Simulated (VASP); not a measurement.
Level of theory: PBE GGA, VASP's PBE PAW potentials (set 64) (plane waves; VASP).

VASP ran on this input.

File POSCAR:
```
AlN(100) slab
1.0
  5.0117898928   0.0000000000   0.0000000000
  0.0000000000   3.1302263550   0.0000000000
  0.0000000000   0.0000000000  31.3626879902
Al N
12 12
Cartesian
  0.0000000000   0.0000000000  22.9102867634
  2.5058949464   1.5651131775  22.0066649970
  0.0000000000   1.5651131775  20.1994214643
  2.5058949464   0.0000000000  19.2958310606
  0.0000000000   0.0000000000  17.4885875278
  2.5058949464   1.5651131775  16.5849657615
  5.0117898928   1.5651131775  14.7777222287
  2.5058949464   0.0000000000  13.8741004624
  5.0117898928   0.0000000000  12.0668569296
  2.5058949464   1.5651131775  11.1632665259
  5.0117898928   1.5651131775   9.3560229932
  2.5058949464   0.0000000000   8.4524012268
  1.9145037390   0.0000000000  22.9102867634
  4.4203986854   1.5651131775  22.0066649970
  1.9145037390   1.5651131775  20.1994214643
  4.4203986854   0.0000000000  19.2958310606
  1.9145037390   0.0000000000  17.4885875278
  4.4203986854   1.5651131775  16.5849657615
  1.9145037390   1.5651131775  14.7777222287
  4.4203986854   0.0000000000  13.8741004624
  1.9145037390   0.0000000000  12.0668569296
  4.4203986854   1.5651131775  11.1632665259
  1.9145037390   1.5651131775   9.3560229932
  4.4203986854   0.0000000000   8.4524012268
```

**INCAR**
```
! general
SYSTEM=AlN(100) slab
PREC  =Normal
ENCUT =450
LREAL =Auto
LASPH =T

! electronic loop
EDIFF =1E-5
NELM  =100
NELMIN=4
ALGO  =Normal

! smearing
ISMEAR=0
SIGMA =0.05

! functional
GGA   =PE

! ions
IBRION=2
NSW   =50
ISIF  =2
EDIFFG=-0.03

! output
LWAVE =T
LCHARG=F

! other
LDIPOL=T
IDIPOL=3
DIPOL =0.5 0.5 0.5
```

File KPOINTS:
```
Automatic
0
gamma
4 6 1
```

POTCAR, in this order: Al N (PBE.64 set). Program: vasp_std.

Output

OSZICAR:
```
...
   6 F= -.17450531E+03 E0= -.17450531E+03  d E =-.354405E-01
       N       E                     dE             d eps       ncg     rms          rms(c)
DAV:   1    -0.174505336445E+03   -0.35023E-04   -0.13793E-03  1566   0.158E-01    0.839E-03
DAV:   2    -0.174505351557E+03   -0.15112E-04   -0.37719E-05  1456   0.240E-02    0.520E-03
DAV:   3    -0.174505360996E+03   -0.94391E-05   -0.32318E-06  1053   0.846E-03    0.338E-03
DAV:   4    -0.174505375950E+03   -0.14953E-04   -0.20267E-06  1034   0.542E-03    0.158E-03
DAV:   5    -0.174505390307E+03   -0.14357E-04   -0.18912E-06  1082   0.436E-03    0.112E-03
DAV:   6    -0.174505404317E+03   -0.14011E-04   -0.18385E-06  1040   0.433E-03    0.809E-04
DAV:   7    -0.174505410381E+03   -0.60638E-05   -0.98631E-07  1068   0.256E-03
   7 F= -.17450541E+03 E0= -.17450541E+03  d E =-.355410E-01
       N       E                     dE             d eps       ncg     rms          rms(c)
DAV:   1    -0.174517352604E+03   -0.11948E-01   -0.52158E+00  1464   0.983E+00    0.351E-01
DAV:   2    -0.174522343417E+03   -0.49908E-02   -0.88859E-02  1704   0.108E+00    0.236E-01
DAV:   3    -0.174520836296E+03    0.15071E-02   -0.26494E-03  1840   0.296E-01    0.147E-01
DAV:   4    -0.174520133597E+03    0.70270E-03   -0.25874E-03  1784   0.298E-01    0.456E-02
DAV:   5    -0.174520252298E+03   -0.11870E-03   -0.13172E-03  1736   0.152E-01    0.484E-02
DAV:   6    -0.174520246416E+03    0.58821E-05   -0.28878E-05  1400   0.240E-02
   8 F= -.17452025E+03 E0= -.17452025E+03  d E =-.148360E-01
       N       E                     dE             d eps       ncg     rms          rms(c)
DAV:   1    -0.174520787915E+03   -0.53562E-03   -0.50459E-01  1464   0.306E+00    0.117E-01
DAV:   2    -0.174521241210E+03   -0.45330E-03   -0.85587E-03  1696   0.336E-01    0.726E-02
DAV:   3    -0.174521084025E+03    0.15719E-03   -0.27400E-04  1824   0.100E-01    0.438E-02
DAV:   4    -0.174521023232E+03    0.60793E-04   -0.29077E-04  1792   0.102E-01    0.151E-02
DAV:   5    -0.174521036155E+03   -0.12923E-04   -0.13829E-04  1720   0.499E-02    0.174E-02
DAV:   6    -0.174521035042E+03    0.11128E-05   -0.37753E-06  1022   0.902E-03
   9 F= -.17452104E+03 E0= -.17452104E+03  d E =-.156247E-01
       N       E                     dE             d eps       ncg     rms          rms(c)
DAV:   1    -0.174524337941E+03   -0.33018E-02   -0.13485E+00  1464   0.507E+00    0.193E-01
DAV:   2    -0.174526312557E+03   -0.19746E-02   -0.28781E-02  1795   0.657E-01    0.151E-01
DAV:   3    -0.174525930009E+03    0.38255E-03   -0.11967E-03  1792   0.178E-01    0.102E-01
DAV:   4    -0.174525674426E+03    0.25558E-03   -0.77802E-04  1736   0.126E-01    0.476E-02
DAV:   5    -0.174525609120E+03    0.65306E-04   -0.19234E-04  1776   0.913E-02    0.305E-02
DAV:   6    -0.174525601794E+03    0.73257E-05   -0.11759E-04  1920   0.606E-02    0.211E-02
DAV:   7    -0.174525607180E+03   -0.53855E-05   -0.52339E-05  1592   0.306E-02
  10 F= -.17452561E+03 E0= -.17452561E+03  d E =-.457214E-02
       N       E                     dE             d eps       ncg     rms          rms(c)
DAV:   1    -0.174525666927E+03   -0.65133E-04   -0.13638E-02  1514   0.509E-01    0.194E-02
DAV:   2    -0.174525690335E+03   -0.23408E-04   -0.25936E-04  1774   0.620E-02    0.148E-02
DAV:   3    -0.174525690678E+03   -0.34353E-06   -0.85391E-06  1136   0.166E-02    0.976E-03
DAV:   4    -0.174525695859E+03   -0.51806E-05   -0.10743E-05  1082   0.171E-02
  11 F= -.17452570E+03 E0= -.17452570E+03  d E =-.466082E-02
       N       E                     dE             d eps       ncg     rms          rms(c)
DAV:   1    -0.174527298279E+03   -0.16076E-02   -0.55166E-01  1464   0.324E+00    0.120E-01
DAV:   2    -0.174527935522E+03   -0.63724E-03   -0.10276E-02  1747   0.387E-01    0.822E-02
DAV:   3    -0.174527816566E+03    0.11896E-03   -0.51971E-04  1800   0.109E-01    0.535E-02
DAV:   4    -0.174527745974E+03    0.70592E-04   -0.22345E-04  1731   0.656E-02    0.245E-02
DAV:   5    -0.174527735412E+03    0.10562E-04   -0.45951E-05  1680   0.427E-02    0.133E-02
DAV:   6    -0.174527736769E+03   -0.13570E-05   -0.30020E-05  1432   0.315E-02
  12 F= -.17452774E+03 E0= -.17452774E+03  d E =-.204091E-02
       N       E                     dE             d eps       ncg     rms          rms(c)
DAV:   1    -0.174527778397E+03   -0.42985E-04   -0.11936E-02  1464   0.476E-01    0.195E-02
DAV:   2    -0.174527793801E+03   -0.15405E-04   -0.23658E-04  1752   0.583E-02    0.125E-02
DAV:   3    -0.174527790724E+03    0.30773E-05   -0.82333E-06  1152   0.158E-02    0.822E-03
DAV:   4    -0.174527789510E+03    0.12136E-05   -0.10190E-05  1089   0.164E-02
  13 F= -.17452779E+03 E0= -.17452779E+03  d E =-.209365E-02
       N       E                     dE             d eps       ncg     rms          rms(c)
DAV:   1    -0.174528717278E+03   -0.92655E-03   -0.45498E-01  1464   0.296E+00    0.103E-01
DAV:   2    -0.174529262004E+03   -0.54473E-03   -0.76185E-03  1684   0.331E-01    0.677E-02
DAV:   3    -0.174529136197E+03    0.12581E-03   -0.19608E-04  1784   0.989E-02    0.423E-02
DAV:   4    -0.174529061913E+03    0.74285E-04   -0.24604E-04  1816   0.121E-01    0.130E-02
DAV:   5    -0.174529085369E+03   -0.23456E-04   -0.23004E-04  1686   0.620E-02    0.191E-02
DAV:   6    -0.174529086067E+03   -0.69780E-06   -0.31142E-06  1008   0.807E-03
  14 F= -.17452909E+03 E0= -.17452909E+03  d E =-.129656E-02
       N       E                     dE             d eps       ncg     rms          rms(c)
DAV:   1    -0.174529166672E+03   -0.81302E-04   -0.18843E-01  1464   0.190E+00    0.710E-02
DAV:   2    -0.174529392480E+03   -0.22581E-03   -0.32751E-03  1715   0.214E-01    0.431E-02
DAV:   3    -0.174529338087E+03    0.54393E-04   -0.67026E-05  1736   0.637E-02    0.269E-02
DAV:   4    -0.174529307798E+03    0.30289E-04   -0.13411E-04  1744   0.906E-02    0.799E-03
DAV:   5    -0.174529320167E+03   -0.12369E-04   -0.11383E-04  1659   0.434E-02    0.138E-02
DAV:   6    -0.174529320955E+03   -0.78784E-06   -0.16413E-06   956   0.568E-03
  15 F= -.17452932E+03 E0= -.17452932E+03  d E =-.153144E-02
       N       E                     dE             d eps       ncg     rms          rms(c)
DAV:   1    -0.174529997592E+03   -0.67743E-03   -0.10756E-01  1474   0.144E+00    0.573E-02
DAV:   2    -0.174530172686E+03   -0.17509E-03   -0.22138E-03  1776   0.181E-01    0.367E-02
DAV:   3    -0.174530158447E+03    0.14238E-04   -0.96147E-05  1768   0.457E-02    0.254E-02
DAV:   4    -0.174530149533E+03    0.89139E-05   -0.47650E-05  1651   0.289E-02
  16 F= -.17453015E+03 E0= -.17453015E+03  d E =-.828579E-03
       N       E                     dE             d eps       ncg     rms          rms(c)
DAV:   1    -0.174530246311E+03   -0.87864E-04   -0.46647E-01  1464   0.300E+00    0.117E-01
DAV:   2    -0.174530948319E+03   -0.70201E-03   -0.91093E-03  1784   0.367E-01    0.757E-02
DAV:   3    -0.174530877661E+03    0.70657E-04   -0.38842E-04  1736   0.910E-02    0.520E-02
DAV:   4    -0.174530836151E+03    0.41511E-04   -0.21631E-04  1715   0.605E-02    0.245E-02
DAV:   5    -0.174530832350E+03    0.38004E-05   -0.30390E-05  1400   0.311E-02
  17 F= -.17453083E+03 E0= -.17453083E+03  d E =-.151140E-02
       N       E                     dE             d eps       ncg     rms          rms(c)
DAV:   1    -0.174531139930E+03   -0.30378E-03   -0.57654E-02  1474   0.105E+00    0.430E-02
DAV:   2    -0.174531228891E+03   -0.88961E-04   -0.11189E-03  1736   0.124E-01    0.257E-02
DAV:   3    -0.174531215802E+03    0.13089E-04   -0.32109E-05  1451   0.308E-02    0.159E-02
DAV:   4    -0.174531210816E+03    0.49859E-05   -0.32560E-05  1374   0.304E-02
  18 F= -.17453121E+03 E0= -.17453121E+03  d E =-.378466E-03
```

### OUTCAR
```
------------------------ aborting loop because EDIFF is reached ----------------------------------------
  FORCE on cell =-STRESS in cart. coord.  units (eV):
  Direction    XX          YY          ZZ          XY          YZ          ZX
  --------------------------------------------------------------------------------------
  Total        0.7935871      3.0383182     -2.7152111      0.0000000      0.0000000      0.0000000
  in kB        2.5841833      9.8937734     -8.8416294      0.0000000      0.0000000      0.0000000
  external PRESSURE =       1.2121091 kB  Pullay stress =       0.0000000 kB
  volume of cell :      492.02
      direct lattice vectors                 reciprocal lattice vectors
     5.011789893  0.000000000  0.000000000     0.199529514  0.000000000  0.000000000
     0.000000000  3.130226355  0.000000000     0.000000000  0.319465715  0.000000000
     0.000000000  0.000000000 31.362687990     0.000000000  0.000000000  0.031885022
  FREE ENERGIE OF THE ION-ELECTRON SYSTEM (eV)
  ---------------------------------------------------
  free  energy   TOTEN  =      -174.5312108160 eV

  energy  without entropy=     -174.5312108160  energy(sigma->0) =     -174.53121082

 reached required accuracy - stopping structural energy minimisation
```
(Selected blocks of OUTCAR.)

**CONTCAR**
```
AlN(100) slab
   1.00000000000000
     5.0117898928000004    0.0000000000000000    0.0000000000000000
     0.0000000000000000    3.1302263550000000    0.0000000000000000
     0.0000000000000000    0.0000000000000000   31.3626879902000013
  Al              N
    12    12
Direct
     0.0242024983891205    0.0000000000000000    0.7226239806697849
     0.4917944527192474    0.5000000000000000    0.7048527069267851
     0.0016163122531675    0.5000000000000000    0.6431276963033205
     0.4973543024186955    0.0000000000000000    0.6160403571475810
     0.0009436313919957    0.0000000000000000    0.5574346607879834
     0.5003027468111775    0.5000000000000000    0.5291221981333932
     0.0003027468111774    0.5000000000000000    0.4708778018666070
     0.5009436313919958    0.0000000000000000    0.4425653392120164
     0.9973543024186955    0.0000000000000000    0.3839596428524191
     0.5016163122531675    0.5000000000000000    0.3568723036966797
     0.9917944527192477    0.5000000000000000    0.2951472930732147
     0.5242024983891204    0.0000000000000000    0.2773760193302150
     0.3755971091204218    0.0000000000000000    0.7296392752394041
     0.8738787669943949    0.5000000000000000    0.7023808654362687
     0.3811330975451835    0.5000000000000000    0.6443875804858126
     0.8805714777952349    0.0000000000000000    0.6153705147244373
     0.3821957090966266    0.0000000000000000    0.5578762837533312
     0.8824098954647215    0.5000000000000000    0.5287062045287596
     0.3824098954647216    0.5000000000000000    0.4712937954712403
     0.8821957090966265    0.0000000000000000    0.4421237162466689
     0.3805714777952348    0.0000000000000000    0.3846294852755625
     0.8811330975451835    0.5000000000000000    0.3556124195141875
     0.3738787669943950    0.5000000000000000    0.2976191345637313
     0.8755971091204219    0.0000000000000000    0.2703607247605958
```

### OUTCAR
```
 val. band max:        0.5568933818   @ k =   0.5000   0.3333   0.0000

 cond. band min:       3.2665741358   @ k =   0.0000   0.0000   0.0000


 Fermi energy:         0.8242242467

 k-point     1 :       0.0000    0.0000    0.0000
  band No.  band energies     occupation
      1     -14.8126      2.00000
      2     -14.6373      2.00000
      3     -14.3299      2.00000
      4     -13.9143      2.00000
      5     -13.4351      2.00000
      6     -13.0434      2.00000
      7     -12.7154      2.00000
      8     -12.5595      2.00000
      9     -12.3699      2.00000
     10     -12.2493      2.00000
     11     -11.7822      2.00000
     12     -11.7821      2.00000
     13      -5.6207      2.00000
     14      -5.3829      2.00000
     15      -5.0206      2.00000
     16      -4.9734      2.00000
     17      -4.4840      2.00000
     18      -4.4100      2.00000
     19      -3.8005      2.00000
     20      -3.6267      2.00000
     21      -3.6244      2.00000
     22      -3.2037      2.00000
     23      -3.0207      2.00000
     24      -2.5660      2.00000
     25      -2.1788      2.00000
     26      -1.9070      2.00000
     27      -1.8628      2.00000
     28      -1.6368      2.00000
     29      -1.4887      2.00000
     30      -1.3460      2.00000
     31      -1.2761      2.00000
     32      -1.1846      2.00000
     33      -1.0144      2.00000
     34      -0.7364      2.00000
     35      -0.6672      2.00000
     36      -0.5450      2.00000
     37      -0.4406      2.00000
     38      -0.3425      2.00000
     39      -0.3308      2.00000
     40      -0.1827      2.00000
     41      -0.1304      2.00000
     42      -0.0530      2.00000
     43       0.0211      2.00000
     44       0.1528      2.00000
     45       0.2224      2.00000
     46       0.2289      2.00000
     47       0.4215      2.00000
     48       0.4401      2.00000
     49       3.2666      0.00000
     50       3.3628      0.00000
     51       4.8635      0.00000
...
```

At this cut-off the stress carries a Pulay error, which pulls relaxed volumes low.

The cell is a thin slab with vacuum, built from AlN (wurtzite): (100) face.
